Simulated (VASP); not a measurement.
Method: PBE GGA, VASP's PBE PAW potentials (set 64) (plane waves; VASP).

The input files of a VASP run:

**POSCAR**
```
PbI2
1
    2.2800000000    -3.9490760000     0.0000000000
    2.2800000000     3.9490760000     0.0000000000
    0.0000000000     0.0000000000     6.9800000000
Pb I
1 2
Direct
  0.0000000000   0.0000000000   0.0000000000
  0.3333330000   0.6666670000   0.2680000000
  0.6666670000   0.3333330000   0.7320000000
```

INCAR:
```
# general
SYSTEM  = PbI2
PREC    = Accurate
ENCUT   = 300   # plane-wave cut-off (eV)
LREAL   = .False.   # projection in real space or not
LASPH   = .True.   # aspherical one-centre terms

# electronic loop
EDIFF   = 1E-6   # SCF stop (eV)
NELM    = 100   # most electronic steps
ALGO    = Normal   # blocked Davidson
LMAXMIX = 4

# smearing
ISMEAR  = -1   # Fermi-Dirac
SIGMA   = 0.02   # width (eV)

# functional
GGA     = PE   # PBE

# ions
ISIF    = 2

# output
LWAVE   = .False.
LCHARG  = .False.
```

KPOINTS:
```
Automatic mesh
0
Gamma
4 4 3
0 0 0
```

POTCAR, in this order: Pb_d I (PBE.64 set). Program: vasp_std.

Output

**OUTCAR**
```
 ion  position               nearest neighbor table
   1  0.000  0.000  0.000-   2 3.23   3 3.23   3 3.23   2 3.23   3 3.23   2 3.23
   2  0.333  0.667  0.268-   1 3.23   1 3.23   1 3.23
   3  0.667  0.333  0.732-   1 3.23   1 3.23   1 3.23
  LATTYP: Found a hexagonal cell.
 ALAT       =     4.5600001375
 C/A-ratio  =     1.5307017082
 Subroutine PRICEL returns:
 Original cell was already a primitive cell.
 Subroutine GETGRP returns: Found 12 space group operations
The static configuration has the point symmetry D_3d.
The dynamic configuration has the point symmetry D_3d.
 Subroutine INISYM returns: Found 12 space group operations
 Subroutine IBZKPT returns following result:
 Found      9 irreducible k-points:

 Following reciprocal coordinates:
            Coordinates               Weight
  0.000000  0.000000  0.000000      1.000000
  0.250000 -0.000000  0.000000      6.000000
  0.500000 -0.000000  0.000000      3.000000
  0.250000  0.250000  0.000000      6.000000
  0.000000  0.000000  0.333333      2.000000
  0.250000 -0.000000  0.333333      6.000000
 -0.000000  0.250000  0.333333      6.000000
...
```

**OSZICAR**
```
       N       E                     dE             d eps       ncg     rms          rms(c)
DAV:   1     0.188849478031E+03    0.18885E+03   -0.90628E+03   332   0.901E+02
DAV:   2     0.653837477640E+01   -0.18231E+03   -0.17839E+03   392   0.279E+02
DAV:   3    -0.836651317508E+01   -0.14905E+02   -0.14824E+02   406   0.861E+01
DAV:   4    -0.873088378057E+01   -0.36437E+00   -0.36421E+00   422   0.178E+01
DAV:   5    -0.873548775381E+01   -0.46040E-02   -0.46034E-02   406   0.169E+00    0.359E+00
DAV:   6    -0.855449790465E+01    0.18099E+00   -0.46332E-01   408   0.458E+00    0.241E+00
DAV:   7    -0.855063493928E+01    0.38630E-02   -0.18248E-01   402   0.219E+00    0.111E+00
DAV:   8    -0.855290177485E+01   -0.22668E-02   -0.24116E-02   330   0.144E+00    0.229E-01
DAV:   9    -0.855298675004E+01   -0.84975E-04   -0.29307E-03   348   0.442E-01    0.104E-01
DAV:  10    -0.855313849064E+01   -0.15174E-03   -0.38156E-04   344   0.153E-01    0.305E-02
DAV:  11    -0.855315774289E+01   -0.19252E-04   -0.45854E-05   376   0.405E-02    0.131E-02
DAV:  12    -0.855315937918E+01   -0.16363E-05   -0.12445E-05   342   0.219E-02    0.402E-03
DAV:  13    -0.855315947545E+01   -0.96273E-07   -0.77204E-07   230   0.543E-03
   1 F= -.85531595E+01 E0= -.85531595E+01  d E =-.329035E-11
```

File OUTCAR:
```
------------------------ aborting loop because EDIFF is reached ----------------------------------------
  FORCE on cell =-STRESS in cart. coord.  units (eV):
  Direction    XX          YY          ZZ          XY          YZ          ZX
  --------------------------------------------------------------------------------------
  Total        1.0328834      1.0328835      1.0384577      0.0000000      0.0000000      0.0000000
  in kB       13.1657661     13.1657671     13.2368190      0.0000000      0.0000000      0.0000000
  external PRESSURE =      13.1894507 kB  Pullay stress =       0.0000000 kB
  volume of cell :      125.69
      direct lattice vectors                 reciprocal lattice vectors
     2.280000000 -3.949076000  0.000000000     0.219298246 -0.126611896  0.000000000
     2.280000000  3.949076000  0.000000000     0.219298246  0.126611896  0.000000000
     0.000000000  0.000000000  6.980000000     0.000000000  0.000000000  0.143266476
  FREE ENERGIE OF THE ION-ELECTRON SYSTEM (eV)
  ---------------------------------------------------
  free  energy   TOTEN  =        -8.5531594755 eV

  energy  without entropy=       -8.5531594754  energy(sigma->0) =       -8.55315948
```
(Selected blocks of OUTCAR.)

OUTCAR:
```
 val. band max:        2.5514791966   @ k =   0.0000   0.0000   0.3333

 cond. band min:       4.9501506544   @ k =   0.0000   0.0000   0.3333


 Fermi energy:         3.0167542646

 k-point     1 :       0.0000    0.0000    0.0000
  band No.  band energies     occupation
      1     -13.4621      2.00000
      2     -13.4621      2.00000
      3     -13.4491      2.00000
      4     -13.4413      2.00000
      5     -13.4413      2.00000
      6      -9.5272      2.00000
      7      -8.7885      2.00000
      8      -4.2715      2.00000
      9       1.4869      2.00000
     10       1.6705      2.00000
     11       1.6705      2.00000
     12       1.7419      2.00000
     13       1.7419      2.00000
     14       1.9496      2.00000
     15       5.1460      0.00000
     16       6.0088      0.00000
     17       6.0088      0.00000
     18       9.0833      0.00000

 k-point     2 :       0.2500   -0.0000    0.0000
  band No.  band energies     occupation
      1     -13.4815      2.00000
      2     -13.4568      2.00000
      3     -13.4470      2.00000
      4     -13.4407      2.00000
      5     -13.4372      2.00000
      6      -9.2669      2.00000
      7      -8.6885      2.00000
      8      -4.4418      2.00000
      9       0.0777      2.00000
     10       0.6763      2.00000
     11       0.9782      2.00000
     12       1.9111      2.00000
     13       1.9543      2.00000
     14       2.4244      2.00000
     15       5.4768      0.00000
     16       6.2508      0.00000
     17       6.3572      0.00000
     18       8.4836      0.00000

 k-point     3 :       0.5000   -0.0000    0.0000
  band No.  band energies     occupation
      1     -13.5018      2.00000
      2     -13.4554      2.00000
      3     -13.4502      2.00000
      4     -13.4332      2.00000
      5     -13.4289      2.00000
      6      -8.8840      2.00000
      7      -8.6674      2.00000
      8      -4.7365      2.00000
      9      -0.2483      2.00000
...
```

At this cut-off the stress carries a Pulay error, which pulls relaxed volumes low. Unless said otherwise, spin-orbit coupling is left out, though it shifts the bands of the heavy elements here.

The structure is a typed PbI2 crystal (P-3m1). The cell was not relaxed at this level.
